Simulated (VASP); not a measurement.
Given:

```
Al
1.0
    1.77842     1.02677     3.29787
   -1.77842     1.02677     3.29787
    0.00000    -2.05355     3.29787
Al
2
Direct
  0.21881   0.21916   0.23947
  0.78119   0.78084   0.76053
```

Computed with PBE GGA, VASP's PBE PAW potentials (set 64) (plane waves; VASP). Settings: 300 eV cut-off, 8×8×8 Γ-centred mesh, Gaussian smearing of 0.27 eV, potentials Al.

Energy and stress use the plane-wave basis of the starting cell.

### Question
The ions, cell shape and volume are relaxed. Predict the relaxed structure.

### Answer

```
Al
1.0
    1.44769     0.89978     4.54487
   -1.44413     0.89981     4.54603
    0.00174    -1.60725     4.57930
Al
2
Direct
  0.25084   0.25078   0.24845
  0.74916   0.74922   0.75155
```
Space group R-3m (166), at a tolerance of 0.03 Å. This is nearly fcc, aluminium's known structure. The rhombohedral distortion that remains is a numerical artefact, not a property of aluminium: the cell changes shape strongly while the plane-wave basis stays that of the starting cell, and the k-mesh is coarse. A fresh relaxation from this cell, with a higher cut-off and a denser mesh, should bring it closer to fcc.

### Question
How do energy and volume change from the first to the last step?

### Answer
The energy (σ→0) changes by -813.9 meV/atom and the volume by -8.6 %, in 36 ionic steps.

The structure was generated: Al was put into an ordered model structure, which need not be its known phase. In the starting cell atoms are displaced from their ideal sites. This run relaxes it. Symmetry was kept, so distortions that lower it aren't found. The k-mesh is coarse (spacing up to 0.32 per Å, 2π included), so the numbers may not be converged in it. The run is one of a series of settings (EDIFFG = -0.01, IBRION = 2, ISIF = 3, NSW = 50 against the base run), some of them coarse on purpose.
